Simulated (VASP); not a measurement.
Calculation: PBE GGA, VASP's PBE PAW potentials (set 64) (plane waves; VASP 6.6.1).

A VASP calculation is set up with these files.

### POSCAR
```
N in layer 5 of a Ge(100) film
8.145870
  1.0000000000   0.0000000000   0.0000000000
  0.0000000000   1.0000000000   0.0000000000
  0.0000000000   0.0000000000   3.8451387022
Ge N H
43 1 16
Cart
  0.9994716323   0.9990939497   1.0398180668
  0.2498719363   0.0013094981   1.2144441804
  0.2499253535   0.2500459386   1.3917926580
  0.0002035784   0.2497480909   1.5688815199
  0.0063220827   0.0069578383   1.7557892930
  0.2498971880   0.0299335083   1.9523590122
  0.0297148394   0.2500716523   2.2510175288
  0.0075170848   0.0047577803   2.4441329281
  0.2498306996   0.0005236953   2.6327855747
  0.2500266163   0.2501771105   2.8036645492
  0.9994983727   0.5009068325   1.0397538730
  0.2499617402   0.4986972819   1.2146129970
  0.2501012463   0.7500422168   1.3916520720
  0.0111368807   0.7499098110   1.5823568788
  0.0061464436   0.4929453621   1.7553113945
  0.2500571624   0.4699669815   1.9526202605
  0.2503641274   0.7502741681   2.1018186499
  0.0020302962   0.7500884221   2.2780617101
  0.0076272153   0.4955953542   2.4441777274
  0.2498389406   0.4999222999   2.6329187926
  0.2501809756   0.7500904029   2.8044019995
  0.5003987156   0.9989655804   1.0394446781
  0.7501310529   0.9962535123   1.2184454421
  0.7501301641   0.2498773723   1.3908101424
  0.4998231765   0.2498071652   1.5687780957
  0.4936772795   0.0076910977   1.7557277650
  0.7503951557   0.0009176267   1.9223429889
  0.7510914549   0.2503592437   2.0979208359
  0.4708406435   0.2500700780   2.2512309948
  0.4925264974   0.0047293496   2.4444512975
  0.7502087598   0.0077394259   2.6183620922
  0.7499282941   0.2500143319   2.8027392300
  0.5004340807   0.5009916954   1.0392823582
  0.7500935491   0.5037262874   1.2184407141
  0.7502192190   0.7498831113   1.4056166841
  0.4889980038   0.7501431065   1.5819656775
  0.4938757709   0.4922984825   1.7552546257
  0.7505023643   0.4992646939   1.9220579588
  0.7502559735   0.7501228681   2.1005960681
  0.4982528671   0.7498909137   2.2782508090
  0.4927033459   0.4958990987   2.4448418897
  0.7503543744   0.4928329688   2.6182239741
  0.7499968383   0.7496236823   2.7867261291
  0.2496745079   0.2496463272   2.1022104157
  0.9992774867   0.1506326864   0.9251331029
  0.0000553501   0.8499794875   0.9245884328
  0.4003308383   0.2500125624   2.9208497783
  0.0997053848   0.2500354587   2.9207577930
  0.0000393943   0.6499222403   0.9247019206
  0.9993235737   0.3495175847   0.9252131079
  0.4009735902   0.7500337349   2.9226414215
  0.0988456245   0.7500236316   2.9225875453
  0.5006908663   0.1504681005   0.9252832698
  0.4998777686   0.8502362715   0.9247864260
  0.8999057307   0.2500158609   2.9190143941
  0.6000118020   0.2500165522   2.9190985007
  0.4999082327   0.6497593554   0.9248107307
  0.5006589002   0.3495910817   0.9252840096
  0.8971283512   0.7502081093   2.9090114741
  0.6027136041   0.7501960667   2.9092168672
```

INCAR:
```
ALGO  =  Normal   # blocked Davidson
NELMIN  =  4
LDIPOL  =  .TRUE.
PREC  =  Normal
LWAVE  =  .FALSE.
IDIPOL  =  3
LORBIT  =  11
LMAXMIX  =  4
ISMEAR  =  0   # Gaussian
EDIFF  =  1E-6   # SCF stop (eV)
SYMPREC  =  1E-4
ENCUT  =  450
LREAL  =  Auto   # projection in real space or not
LCHARG  =  .FALSE.
MAGMOM  =  60*0.0167
NUPDOWN  =  1
LASPH  =  .TRUE.   # aspherical one-centre terms
ISPIN  =  2
SIGMA  =  0.05
SYSTEM  =  N in layer 5 of a Ge(100) film
NELM  =  100
GGA  =  PE   # PBE
LVHAR  =  .TRUE.
DIPOL  =  0.5 0.5 0.5
```

KPOINTS:
```
kpoints
0
G
3 3 1
```

POTCAR, in this order: Ge N H (PBE.64 set). Program: vasp_std. Read from the step before: WAVECAR.

The resulting files:

### OUTCAR
```
 ion  position               nearest neighbor table
   1  0.999  0.999  0.270-  46 1.54  45 1.55   2 2.49  23 2.50
   2  0.250  0.001  0.316-   1 2.49   3 2.49  22 2.49  13 2.50
   3  0.250  0.250  0.362-  12 2.49   2 2.49   4 2.49  25 2.49
   4  0.000  0.250  0.408-   3 2.49   5 2.50  15 2.50  24 2.50
   5  0.006  0.007  0.457-  27 2.49   4 2.50  14 2.53   6 2.56
   6  0.250  0.030  0.508-  44 2.17   5 2.56  26 2.56  17 2.58
   7  0.030  0.250  0.585-  44 2.16   8 2.55  19 2.55  28 2.59
   8  0.008  0.005  0.636-  18 2.48   9 2.50  31 2.53   7 2.55
   9  0.250  0.001  0.685-  10 2.46  21 2.47   8 2.50  30 2.50
  10  0.250  0.250  0.729-  48 1.55  47 1.55   9 2.46  20 2.46
  11  0.999  0.501  0.270-  49 1.53  50 1.55  12 2.49  34 2.50
  12  0.250  0.499  0.316-   3 2.49  11 2.49  33 2.49  13 2.50
  13  0.250  0.750  0.362-  36 2.49  14 2.49  12 2.50   2 2.50
  14  0.011  0.750  0.412-  13 2.49  15 2.52   5 2.53  35 2.57
  15  0.006  0.493  0.457-  38 2.49   4 2.50  14 2.52  16 2.56
  16  0.250  0.470  0.508-  44 2.17  37 2.56  15 2.56  17 2.59
  17  0.250  0.750  0.547-  40 2.48  18 2.48   6 2.58  16 2.59
  18  0.002  0.750  0.592-  19 2.48   8 2.48  17 2.48  39 2.51
  19  0.008  0.496  0.636-  18 2.48  20 2.50  42 2.53   7 2.55
  20  0.250  0.500  0.685-  10 2.46  21 2.47  19 2.50  41 2.50
  21  0.250  0.750  0.729-  51 1.56  52 1.56  20 2.47   9 2.47
  22  0.500  0.999  0.270-  54 1.53  53 1.55   2 2.49  23 2.50
  23  0.750  0.996  0.317-  24 2.50   1 2.50  22 2.50  35 2.52
  24  0.750  0.250  0.362-  23 2.50  34 2.50   4 2.50  25 2.50
  25  0.500  0.250  0.408-  26 2.49  37 2.49   3 2.49  24 2.50
  26  0.494  0.008  0.457-  25 2.49  27 2.49  36 2.53   6 2.56
  27  0.750  0.001  0.500-  28 2.48   5 2.49  26 2.49  39 2.51
  28  0.751  0.250  0.546-  38 2.48  27 2.48   7 2.59  29 2.60
  29  0.471  0.250  0.585-  44 2.17  30 2.55  41 2.56  28 2.60
  30  0.493  0.005  0.636-  40 2.48   9 2.50  31 2.53  29 2.55
  31  0.750  0.008  0.681-  32 2.48  43 2.51   8 2.53  30 2.53
  32  0.750  0.250  0.729-  55 1.55  56 1.55  31 2.48  42 2.48
  33  0.500  0.501  0.270-  57 1.53  58 1.54  12 2.49  34 2.50
  34  0.750  0.504  0.317-  11 2.50  24 2.50  33 2.50  35 2.52
  35  0.750  0.750  0.366-  34 2.52  23 2.52  14 2.57  36 2.57
  36  0.489  0.750  0.411-  13 2.49  37 2.53  26 2.53  35 2.57
  37  0.494  0.492  0.456-  25 2.49  38 2.49  36 2.53  16 2.56
  38  0.751  0.499  0.500-  28 2.48  15 2.49  37 2.49  39 2.51
  39  0.750  0.750  0.546-  27 2.51  38 2.51  18 2.51  40 2.51
...
```

OSZICAR:
```
       N       E                     dE             d eps       ncg     rms          rms(c)
DAV:   1    -0.247837312336E+03   -0.24784E+03   -0.95958E-05  2888   0.219E-02    0.716E-03
DAV:   2    -0.247837307357E+03    0.49785E-05   -0.27668E-05  3144   0.216E-02    0.501E-03
DAV:   3    -0.247837305239E+03    0.21183E-05   -0.87143E-06  3232   0.149E-02    0.323E-03
DAV:   4    -0.247837304568E+03    0.67103E-06   -0.60517E-06  2776   0.737E-03
   1 F= -.24783730E+03 E0= -.24783075E+03  d E =-.131022E-01  mag=     1.0000
```

**OUTCAR**
```
------------------------ aborting loop because EDIFF is reached ----------------------------------------
  FORCE on cell =-STRESS in cart. coord.  units (eV):
  Direction    XX          YY          ZZ          XY          YZ          ZX
  --------------------------------------------------------------------------------------
  Total        1.5069679      5.7906689    -10.5589131     -0.0015097      0.0235731      0.0692427
  in kB        1.1616898      4.4639044     -8.1396431     -0.0011638      0.0181720      0.0533777
  external PRESSURE =      -0.8380163 kB  Pullay stress =       0.0000000 kB
  volume of cell :     2078.38
      direct lattice vectors                 reciprocal lattice vectors
     8.145870000  0.000000000  0.000000000     0.122761596  0.000000000  0.000000000
     0.000000000  8.145870000  0.000000000     0.000000000  0.122761596  0.000000000
     0.000000000  0.000000000 31.322000000     0.000000000  0.000000000  0.031926441
 POSITION                                       TOTAL-FORCE (eV/Angst)
 -----------------------------------------------------------------------------------
      8.14157      8.13849      8.47022        -0.023415      0.121872      0.384595
      2.03542      0.01067      9.89270         0.012317     -0.096467     -0.073183
      2.03586      2.03684     11.33736         0.000960     -0.008147      0.035912
      0.00166      2.03442     12.77990        -0.037413      0.002631      0.043194
      0.05150      0.05668     14.30243         0.053228      0.005190      0.000045
      2.03563      0.24383     15.90366         0.002657     -0.014118     -0.129081
      0.24205      2.03705     18.33650        -0.025073      0.003415      0.114764
      0.06123      0.03876     19.90959         0.000053      0.100737      0.097011
      2.03509      0.00427     21.44633         0.007126     -0.064170     -0.175887
      2.03668      2.03791     22.83829         0.000047      0.004477      0.106624
      8.14178      4.08032      8.46970        -0.017701     -0.120543      0.422810
      2.03616      4.06232      9.89408         0.012241      0.103670     -0.085482
      2.03729      6.10975     11.33622        -0.008850      0.003915     -0.024258
      0.09072      6.10867     12.88967        -0.126777      0.005251     -0.022413
      0.05007      4.01547     14.29854         0.085495     -0.023932      0.030655
      2.03693      3.82829     15.90579        -0.003740      0.022400     -0.152927
      2.03943      6.11164     17.12114        -0.023475     -0.024419     -0.018465
      0.01654      6.11012     18.55679        -0.049642      0.012523     -0.071227
      0.06213      4.03706     19.90995        -0.003719     -0.106517      0.093558
      2.03516      4.07230     21.44741         0.006952      0.044794     -0.170164
      2.03794      6.11014     22.84429        -0.069705      0.012435      0.221311
      4.07618      8.13744      8.46718         0.028821      0.152633      0.480753
      6.11047      8.11535      9.92530        -0.024790      0.050012     -0.074055
      6.11046      2.03547     11.32936        -0.002506     -0.000900      0.018985
      4.07149      2.03490     12.77906         0.037860      0.001549      0.010241
      4.02143      0.06265     14.30193        -0.020934     -0.039750      0.022050
      6.11262      0.00747     15.65916        -0.018620     -0.024804      0.030335
      6.11829      2.03939     17.08939        -0.021519     -0.002136     -0.042700
      3.83541      2.03704     18.33824         0.057248      0.018479      0.102277
      4.01206      0.03852     19.91218         0.007143      0.092680      0.085932
      6.11110      0.06304     21.32884        -0.014687      0.060292     -0.117706
      6.10882      2.03658     22.83075         0.014153      0.016486     -0.212520
      4.07647      4.08101      8.46586         0.025520     -0.139272      0.507725
      6.11016      4.10329      9.92526        -0.022964     -0.065749     -0.077307
      6.11119      6.10845     11.44997        -0.003706      0.009729      0.161503
      3.98331      6.11057     12.88649         0.145060     -0.005865      0.017158
      4.02305      4.01020     14.29808        -0.048978      0.044217      0.049031
      6.11349      4.06695     15.65683        -0.023128      0.042820      0.021297
      6.11149      6.11040     17.11118        -0.007139     -0.017159     -0.005421
      4.05870      6.10851     18.55833         0.067638      0.028350     -0.058645
      4.01350      4.03953     19.91536        -0.009373     -0.145286      0.064440
      6.11229      4.01455     21.32771        -0.001682     -0.106911     -0.111227
      6.10938      6.10634     22.70031        -0.014691      0.039354     -0.008499
      2.03382      2.03359     17.12433         0.015896      0.018483      0.046795
      8.13998      1.22703      7.53601        -0.031473      0.045674     -0.037236
      0.00045      6.92382      7.53158         0.007714     -0.182525     -0.167330
      3.26104      2.03657     23.79286        -0.013116      0.001528     -0.016101
      0.81219      2.03676     23.79211         0.006611      0.001579     -0.011583
      0.00032      5.29418      7.53250         0.008114      0.203615     -0.181862
      8.14036      2.84712      7.53667        -0.031720     -0.066982     -0.052182
      3.26628      6.10968     23.80746        -0.071247      0.000848     -0.078973
      0.80518      6.10959     23.80702         0.105793      0.001433     -0.103136
      4.07856      1.22569      7.53724         0.030080      0.076350     -0.064850
      4.07194      6.92591      7.53319        -0.009646     -0.247490     -0.221316
      7.33052      2.03660     23.77791         0.081523      0.000648      0.012484
      4.88762      2.03660     23.77860        -0.082676      0.001320      0.009200
      4.07219      5.29286      7.53339        -0.009818      0.256448     -0.227906
      4.07830      2.84772      7.53724         0.030587     -0.094042     -0.078380
      7.30789      6.11110     23.69643         0.062621     -0.004672     -0.148045
      4.90963      6.11100     23.69810        -0.039533     -0.005981     -0.170617
 -----------------------------------------------------------------------------------
    total drift:                                0.047384     -0.009760      0.182759
  FREE ENERGIE OF THE ION-ELECTRON SYSTEM (eV)
  ---------------------------------------------------
  free  energy   TOTEN  =      -247.8373045680 eV

  energy  without entropy=     -247.8242024145  energy(sigma->0) =     -247.83075349

 total charge

# of ion       s       p       d       tot
------------------------------------------
    1        1.103   1.366   0.081   2.551
    2        1.122   1.229   0.052   2.404
    3        1.129   1.216   0.055   2.400
    4        1.132   1.209   0.054   2.396
    5        1.138   1.185   0.052   2.375
    6        1.154   1.051   0.063   2.268
    7        1.148   1.059   0.063   2.271
    8        1.133   1.192   0.052   2.377
    9        1.122   1.237   0.053   2.412
   10        1.102   1.371   0.082   2.554
   11        1.104   1.367   0.081   2.552
   12        1.122   1.229   0.052   2.403
   13        1.130   1.211   0.054   2.395
   14        1.141   1.167   0.051   2.359
   15        1.138   1.185   0.052   2.375
   16        1.155   1.047   0.063   2.265
   17        1.147   1.169   0.051   2.367
   18        1.132   1.223   0.056   2.411
   19        1.133   1.192   0.052   2.377
   20        1.122   1.238   0.054   2.413
   21        1.103   1.354   0.080   2.537
   22        1.104   1.368   0.082   2.553
   23        1.125   1.214   0.051   2.390
   24        1.131   1.205   0.054   2.390
...
```
(Selected blocks of OUTCAR.)

File OUTCAR:
```
 val. band max:       -0.0539623416   @ k =  -0.3333   0.3333   0.0000

 cond. band min:      -0.6128307111   @ k =   0.0000   0.0000   0.0000


 Fermi energy:        -0.0434271900

 spin component 1

 k-point     1 :       0.0000    0.0000    0.0000
  band No.  band energies     occupation
      1     -15.6920      1.00000
      2     -12.3797      1.00000
      3     -12.1920      1.00000
      4     -11.7250      1.00000
      5     -11.1495      1.00000
      6     -10.9002      1.00000
      7     -10.8939      1.00000
      8     -10.8353      1.00000
      9     -10.8027      1.00000
     10     -10.7898      1.00000
     11     -10.7306      1.00000
     12     -10.7130      1.00000
     13     -10.6845      1.00000
     14     -10.6774      1.00000
     15     -10.4016      1.00000
     16     -10.1769      1.00000
     17     -10.1177      1.00000
     18      -9.7811      1.00000
     19      -9.3354      1.00000
     20      -9.3117      1.00000
     21      -9.2814      1.00000
     22      -9.0786      1.00000
     23      -9.0639      1.00000
     24      -8.9185      1.00000
     25      -8.9122      1.00000
     26      -8.8996      1.00000
     27      -8.8931      1.00000
     28      -8.8813      1.00000
     29      -8.8625      1.00000
     30      -8.4526      1.00000
     31      -7.7627      1.00000
     32      -7.6983      1.00000
     33      -7.6607      1.00000
     34      -7.5867      1.00000
     35      -7.4028      1.00000
     36      -7.3990      1.00000
     37      -7.2828      1.00000
     38      -7.1037      1.00000
     39      -7.0662      1.00000
     40      -7.0127      1.00000
     41      -6.9785      1.00000
     42      -6.1235      1.00000
     43      -6.0418      1.00000
     44      -5.9779      1.00000
     45      -5.9754      1.00000
     46      -5.8215      1.00000
     47      -4.9044      1.00000
     48      -4.7096      1.00000
     49      -4.6133      1.00000
...
```

This is a single-point run: the SCF cycle converged, but the ions and the cell were held fixed, and forces of up to about 0.5 eV/Å remain.  As the cell holds vacuum, its stress is not the pressure of bulk Ge.

The cell is a thin slab with vacuum, built from Ge (diamond), with H on both faces and one N in place of a Ge atom. The N sits almost at the centre of its four Ge neighbours (2.16 to 2.17 Å). Substitutional N in silicon moves off centre, and no such position is compared here, so this need not be the ground state. NUPDOWN also holds the total moment fixed, so the moment is an input and not a result. The lowest empty level lies below the highest filled one, a sign that the electrons aren't in their lowest state at this geometry either.
